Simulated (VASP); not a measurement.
These are PBE GGA with D3 dispersion (Becke-Johnson damping), VASP's PBE PAW potentials (set 64) (plane waves; VASP) values and carry that method's errors.

Input for VASP

**KPOINTS**
```
Automatic mesh
0
Gamma
5 5 1
0 0 0
```

### INCAR
```
IVDW = 12
IDIPOL = 3
NELM = 100   # most electronic steps
ENCUT = 350
LWAVE = T
ALGO = Normal   # blocked Davidson
SYMPREC = 1E-4
LMAXMIX = 4   # l cut-off of mixed one-centre charges
NELMIN = 4
GGA = PE
ISMEAR = 1
SIGMA = 0.1   # width (eV)
LCHARG = F
NSW = 70   # most ionic steps
DIPOL = 0.5 0.5 0.5
LDIPOL = T
IBRION = 2
LASPH = T
PREC = Normal
EDIFFG = -0.03
ISIF = 2   # forces and stress, cell fixed
EDIFF = 1E-5   # SCF stop (eV)
LREAL = Auto   # projection in real space or not
SYSTEM = MoS2 on Ru
```

File POSCAR:
```
MoS2 on Ru
1.0
  5.4732800000   0.0000000000   0.0000000000
 -2.7366400000   4.7400000000   0.0000000000
  0.0000000000   0.0000000000  27.4934000000
Ru Mo S
16 3 6
Direct
  0.3333330000   0.1666670000   0.2727930000
  0.3333330000   0.1666670000   0.4284660000
  0.1666670000   0.3333330000   0.3506300000
  0.1666670000   0.3333330000   0.5063030000
  0.3333330000   0.6666670000   0.2727930000
  0.3333330000   0.6666670000   0.4284660000
  0.1666670000   0.8333330000   0.3506300000
  0.1666670000   0.8333330000   0.5063030000
  0.8333330000   0.1666670000   0.2727930000
  0.8333330000   0.1666670000   0.4284660000
  0.6666670000   0.3333330000   0.3506300000
  0.6666670000   0.3333330000   0.5063030000
  0.8333330000   0.6666670000   0.2727930000
  0.8333330000   0.6666670000   0.4284660000
  0.6666670000   0.8333330000   0.3506300000
  0.6666670000   0.8333330000   0.5063030000
  0.6666670000   0.1666670000   0.6694950000
  0.0000000000   0.8333330000   0.6694950000
  0.3333330000   0.5000000000   0.6694950000
  0.6666670000   0.5000000000   0.7272070000
  0.6666670000   0.5000000000   0.6117830000
  0.0000000000   0.1666670000   0.7272070000
  0.0000000000   0.1666670000   0.6117830000
  0.3333330000   0.8333330000   0.7272070000
  0.3333330000   0.8333330000   0.6117830000
```

POTCAR, in this order: Ru Mo S (PBE.64 set). Program: vasp_std.

Output

File OSZICAR:
```
...
DAV:   1    -0.206111424124E+03   -0.53232E-02   -0.82386E-01  1090   0.223E+00    0.335E-01
DAV:   2    -0.206117530273E+03   -0.61061E-02   -0.34248E-02  1532   0.702E-01    0.486E-01
DAV:   3    -0.206120485311E+03   -0.29550E-02   -0.82040E-02  1652   0.110E+00    0.669E-01
DAV:   4    -0.206114266522E+03    0.62188E-02   -0.30607E-02  1684   0.636E-01    0.309E-01
DAV:   5    -0.206112593670E+03    0.16729E-02   -0.60435E-03  1852   0.338E-01    0.130E-01
DAV:   6    -0.206112754395E+03   -0.16072E-03   -0.28413E-03  1556   0.190E-01    0.145E-01
DAV:   7    -0.206112540726E+03    0.21367E-03   -0.14855E-03  1556   0.148E-01    0.502E-02
DAV:   8    -0.206112532844E+03    0.78822E-05   -0.77142E-04  1684   0.111E-01    0.565E-02
DAV:   9    -0.206112487218E+03    0.45626E-04   -0.22268E-04  1508   0.549E-02    0.138E-02
DAV:  10    -0.206112494342E+03   -0.71242E-05   -0.54793E-05  1132   0.288E-02
  23 F= -.21820536E+03 E0= -.21820820E+03  d E =-.879947E-02
       N       E                     dE             d eps       ncg     rms          rms(c)
DAV:   1    -0.206112741822E+03   -0.25460E-03   -0.10852E+00  1090   0.256E+00    0.388E-01
DAV:   2    -0.206118782596E+03   -0.60408E-02   -0.37529E-02  1516   0.720E-01    0.471E-01
DAV:   3    -0.206130600573E+03   -0.11818E-01   -0.12260E-01  1700   0.133E+00    0.937E-01
DAV:   4    -0.206116279214E+03    0.14321E-01   -0.57199E-02  1708   0.851E-01    0.344E-01
DAV:   5    -0.206114253762E+03    0.20255E-02   -0.74224E-03  1844   0.369E-01    0.135E-01
DAV:   6    -0.206114726070E+03   -0.47231E-03   -0.45633E-03  1532   0.240E-01    0.196E-01
DAV:   7    -0.206114231931E+03    0.49414E-03   -0.24468E-03  1540   0.191E-01    0.542E-02
DAV:   8    -0.206114246666E+03   -0.14735E-04   -0.88244E-04  1764   0.118E-01    0.655E-02
DAV:   9    -0.206114182640E+03    0.64026E-04   -0.35105E-04  1548   0.697E-02    0.163E-02
DAV:  10    -0.206114194666E+03   -0.12026E-04   -0.79402E-05  1300   0.332E-02    0.278E-02
DAV:  11    -0.206114186059E+03    0.86067E-05   -0.30491E-05   924   0.246E-02
  24 F= -.21820980E+03 E0= -.21821254E+03  d E =-.132448E-01
       N       E                     dE             d eps       ncg     rms          rms(c)
DAV:   1    -0.206113673646E+03    0.52102E-03   -0.50909E-02  1090   0.555E-01    0.870E-02
DAV:   2    -0.206113785571E+03   -0.11192E-03   -0.11354E-03  1460   0.114E-01    0.550E-02
DAV:   3    -0.206114644241E+03   -0.85867E-03   -0.39508E-03  1836   0.244E-01    0.208E-01
DAV:   4    -0.206113854102E+03    0.79014E-03   -0.41974E-03  1796   0.243E-01    0.866E-02
DAV:   5    -0.206113752025E+03    0.10208E-03   -0.49240E-04  1588   0.803E-02    0.269E-02
DAV:   6    -0.206113779751E+03   -0.27726E-04   -0.18495E-04  1412   0.506E-02    0.440E-02
DAV:   7    -0.206113751317E+03    0.28433E-04   -0.13490E-04  1364   0.457E-02    0.106E-02
DAV:   8    -0.206113753853E+03   -0.25352E-05   -0.40838E-05   964   0.268E-02
  25 F= -.21820996E+03 E0= -.21821277E+03  d E =-.134088E-01
       N       E                     dE             d eps       ncg     rms          rms(c)
DAV:   1    -0.206116683788E+03   -0.29325E-02   -0.69216E-01  1090   0.198E+00    0.218E-01
DAV:   2    -0.206126317961E+03   -0.96342E-02   -0.44309E-02  1580   0.763E-01    0.668E-01
DAV:   3    -0.206118278625E+03    0.80393E-02   -0.46844E-02  1580   0.829E-01    0.217E-01
DAV:   4    -0.206118213303E+03    0.65322E-04   -0.73069E-03  1636   0.345E-01    0.215E-01
DAV:   5    -0.206117562178E+03    0.65112E-03   -0.24709E-03  1588   0.210E-01    0.757E-02
DAV:   6    -0.206117685210E+03   -0.12303E-03   -0.11188E-03  1596   0.125E-01    0.109E-01
DAV:   7    -0.206117543573E+03    0.14164E-03   -0.76957E-04  1567   0.109E-01    0.457E-02
DAV:   8    -0.206117518140E+03    0.25433E-04   -0.29142E-04  1556   0.693E-02    0.295E-02
DAV:   9    -0.206117506158E+03    0.11983E-04   -0.51751E-05  1183   0.313E-02    0.897E-03
DAV:  10    -0.206117507724E+03   -0.15668E-05   -0.14501E-05   836   0.175E-02
  26 F= -.21821468E+03 E0= -.21821733E+03  d E =-.471913E-02
       N       E                     dE             d eps       ncg     rms          rms(c)
DAV:   1    -0.206116497891E+03    0.10083E-02   -0.21187E+00  1090   0.347E+00    0.383E-01
DAV:   2    -0.206142819547E+03   -0.26322E-01   -0.12403E-01  1556   0.128E+00    0.110E+00
DAV:   3    -0.206121981311E+03    0.20838E-01   -0.13802E-01  1580   0.143E+00    0.414E-01
DAV:   4    -0.206121215111E+03    0.76620E-03   -0.23237E-02  1644   0.625E-01    0.374E-01
DAV:   5    -0.206119236909E+03    0.19782E-02   -0.74809E-03  1604   0.366E-01    0.131E-01
DAV:   6    -0.206119630619E+03   -0.39371E-03   -0.35119E-03  1588   0.223E-01    0.194E-01
DAV:   7    -0.206119173390E+03    0.45723E-03   -0.23152E-03  1567   0.190E-01    0.800E-02
DAV:   8    -0.206119095512E+03    0.77878E-04   -0.85173E-04  1596   0.118E-01    0.511E-02
DAV:   9    -0.206119061094E+03    0.34418E-04   -0.16313E-04  1511   0.540E-02    0.152E-02
DAV:  10    -0.206119067476E+03   -0.63818E-05   -0.53112E-05  1084   0.317E-02
  27 F= -.21821793E+03 E0= -.21822042E+03  d E =-.796422E-02
       N       E                     dE             d eps       ncg     rms          rms(c)
DAV:   1    -0.206119181308E+03   -0.12021E-03   -0.63814E-01  1090   0.194E+00    0.230E-01
DAV:   2    -0.206120482368E+03   -0.13011E-02   -0.12634E-02  1452   0.358E-01    0.201E-01
DAV:   3    -0.206130774504E+03   -0.10292E-01   -0.49848E-02  1940   0.804E-01    0.754E-01
DAV:   4    -0.206120244003E+03    0.10531E-01   -0.39738E-02  1916   0.750E-01    0.151E-01
DAV:   5    -0.206120023258E+03    0.22074E-03   -0.22029E-03  1604   0.186E-01    0.916E-02
DAV:   6    -0.206120204894E+03   -0.18164E-03   -0.14080E-03  1652   0.155E-01    0.110E-01
DAV:   7    -0.206119950968E+03    0.25393E-03   -0.13472E-03  1588   0.152E-01    0.388E-02
DAV:   8    -0.206119962708E+03   -0.11740E-04   -0.36269E-04  1588   0.660E-02    0.380E-02
DAV:   9    -0.206119937559E+03    0.25149E-04   -0.13036E-04  1332   0.442E-02    0.859E-03
DAV:  10    -0.206119938966E+03   -0.14076E-05   -0.16964E-05   860   0.164E-02
  28 F= -.21821999E+03 E0= -.21822224E+03  d E =-.205689E-02
       N       E                     dE             d eps       ncg     rms          rms(c)
DAV:   1    -0.206119564644E+03    0.37291E-03   -0.84634E-02  1090   0.707E-01    0.849E-02
DAV:   2    -0.206119866232E+03   -0.30159E-03   -0.21705E-03  1492   0.155E-01    0.109E-01
DAV:   3    -0.206120786219E+03   -0.91999E-03   -0.71712E-03  1780   0.314E-01    0.241E-01
DAV:   4    -0.206119706306E+03    0.10799E-02   -0.37281E-03  1908   0.234E-01    0.590E-02
DAV:   5    -0.206119673339E+03    0.32968E-04   -0.26683E-04  1588   0.606E-02    0.313E-02
DAV:   6    -0.206119688247E+03   -0.14909E-04   -0.12638E-04  1276   0.480E-02    0.337E-02
DAV:   7    -0.206119664901E+03    0.23346E-04   -0.13084E-04  1260   0.494E-02    0.137E-02
DAV:   8    -0.206119666143E+03   -0.12412E-05   -0.40697E-05  1004   0.247E-02
  29 F= -.21822014E+03 E0= -.21822238E+03  d E =-.221551E-02
       N       E                     dE             d eps       ncg     rms          rms(c)
DAV:   1    -0.206119053283E+03    0.61162E-03   -0.15218E-01  1090   0.940E-01    0.140E-01
DAV:   2    -0.206120789630E+03   -0.17363E-02   -0.86904E-03  1564   0.340E-01    0.270E-01
DAV:   3    -0.206120795604E+03   -0.59741E-05   -0.19811E-02  1676   0.529E-01    0.287E-01
DAV:   4    -0.206119466880E+03    0.13287E-02   -0.39753E-03  1751   0.245E-01    0.110E-01
DAV:   5    -0.206119345223E+03    0.12166E-03   -0.65722E-04  1580   0.988E-02    0.662E-02
DAV:   6    -0.206119352060E+03   -0.68373E-05   -0.29199E-04  1532   0.661E-02    0.647E-02
DAV:   7    -0.206119304201E+03    0.47859E-04   -0.18601E-04  1439   0.536E-02    0.283E-02
DAV:   8    -0.206119307014E+03   -0.28128E-05   -0.74015E-05  1308   0.330E-02
  30 F= -.21822083E+03 E0= -.21822298E+03  d E =-.689028E-03
```

File OUTCAR:
```
------------------------ aborting loop because EDIFF is reached ----------------------------------------
 Edisp (eV)  -12.10153
  FORCE on cell =-STRESS in cart. coord.  units (eV):
  Direction    XX          YY          ZZ          XY          YZ          ZX
  --------------------------------------------------------------------------------------
  Total     -18.84223   -18.84224    -1.76101     0.00000     0.00000     0.00000
  in kB     -42.32418   -42.32419    -3.95564     0.00000     0.00000     0.00000
  external pressure =      -29.53 kB  Pullay stress =        0.00 kB
  volume of cell :      713.27
      direct lattice vectors                 reciprocal lattice vectors
     5.473280000  0.000000000  0.000000000     0.182705800  0.105485232  0.000000000
    -2.736640000  4.740000000  0.000000000     0.000000000  0.210970464  0.000000000
     0.000000000  0.000000000 27.493400000     0.000000000  0.000000000  0.036372366
 POSITION                                       TOTAL-FORCE (eV/Angst)
 -----------------------------------------------------------------------------------
      1.36832      0.79000      7.89204        -0.000000     -0.000000     -0.005353
      1.36832      0.79000     12.03003         0.000000     -0.000000      0.016571
     -0.00607      1.57946      9.92898         0.009482     -0.011371     -0.002495
     -0.04076      1.51010     14.09296        -0.001559      0.006698      0.004971
      0.01071      3.15759      7.89848        -0.015195      0.012779      0.022322
      0.01446      3.14823     12.04614         0.004143     -0.000486      0.018726
     -1.36481      3.94500      9.92898         0.005107      0.013897     -0.002495
     -1.28740      3.94964     14.09296        -0.005021     -0.004700      0.004971
      4.09751      0.78193      7.89848         0.018664      0.006770      0.022322
      4.08753      0.78337     12.04614        -0.002492     -0.003345      0.018726
      2.73922      1.58553      9.92898        -0.014589     -0.002526     -0.002495
      2.69649      1.65025     14.09296         0.006581     -0.001999      0.004971
      2.73337      3.17049      7.89848        -0.003469     -0.019549      0.022322
      2.73961      3.17841     12.04614        -0.001651      0.003831      0.018726
      1.36832      3.95000      9.91988         0.000000     -0.000000     -0.003506
      1.36832      3.95000     14.08011         0.000000      0.000000      0.001776
      3.19613      0.79056     17.92345        -0.000854      0.005534     -0.015664
      3.19154      3.94679     17.92345         0.005219     -0.002027     -0.015664
      0.45392      2.37265     17.92345        -0.004365     -0.003506     -0.015664
      2.27891      2.36753     19.48644         0.003469     -0.002824     -0.026112
      2.28414      2.35616     16.32293        -0.003712      0.013317     -0.004911
     -0.45316      0.78983     19.48644         0.000712      0.004416     -0.026112
     -0.44592      0.80004     16.32293        -0.009677     -0.009873     -0.004911
     -0.45743      3.95264     19.48644        -0.004180     -0.001592     -0.026112
     -0.46990      3.95380     16.32293         0.013389     -0.003444     -0.004911
 -----------------------------------------------------------------------------------
    total drift:                               -0.000014      0.000027      0.001765
  FREE ENERGIE OF THE ION-ELECTRON SYSTEM (eV)
  ---------------------------------------------------
  free  energy   TOTEN  =      -218.2208334161 eV

  energy  without entropy=     -218.2272610907  energy(sigma->0) =     -218.22297597

 reached required accuracy - stopping structural energy minimisation
```
(Selected blocks of OUTCAR.)

**CONTCAR**
```
MoS2 on Ru
   1.00000000000000
     5.4732799999999999    0.0000000000000000    0.0000000000000000
    -2.7366400000000000    4.7400000000000002    0.0000000000000000
     0.0000000000000000    0.0000000000000000   27.4934000000000012
  Ru              Mo              S
    16     3     6
Direct
     0.3333330000000032    0.1666669999999968    0.2870522290974398
     0.3333330000000032    0.1666669999999968    0.4375604715064770
     0.1655000368704582    0.3332196706178887    0.3611405303457881
     0.1518461442392964    0.3185869401745166    0.5125943718373793
     0.3350362008120466    0.6661578170669061    0.2872864827083057
     0.3347327493943592    0.6641825360364056    0.4381466067520928
     0.1667803293821113    0.8322793662525790    0.3611405303457881
     0.1814130598254835    0.8332582040647897    0.5125943718373793
     0.8311206162548690    0.1649637991879533    0.2872864827083057
     0.8294487866420561    0.1652672506056409    0.4381466067520928
     0.6677206337474210    0.3344999631295419    0.3611405303457881
     0.6667417959352103    0.3481538557607036    0.5125943718373793
     0.8338421829330939    0.6688793837451310    0.2872864827083057
     0.8358174639635944    0.6705512133579439    0.4381466067520928
     0.6666669999999968    0.8333330000000032    0.3608094902812040
     0.6666669999999968    0.8333330000000032    0.5121270326622152
     0.6673448856068519    0.1667856615739903    0.6519181596469568
     0.9994407759671384    0.8326551143931481    0.6519181596469568
     0.3332143384260098    0.5005592240328616    0.6519181596469568
     0.6661101910768746    0.4994798288015314    0.7087680142718240
     0.6658650448782830    0.4970799685796377    0.5937037599218824
     0.0005201711984687    0.1666303622753432    0.7087680142718240
     0.0029200314203622    0.1687850762986454    0.5937037599218824
     0.3333696377246567    0.8338898089231254    0.7087680142718240
     0.3312149237013547    0.8341349551217170    0.5937037599218824
```

The cell is a stack of two materials on one in-plane lattice, which fits MoS2. The Ru slab is stretched in-plane to match it, and the cell was held fixed, so a large in-plane stress remains after the atoms have relaxed.
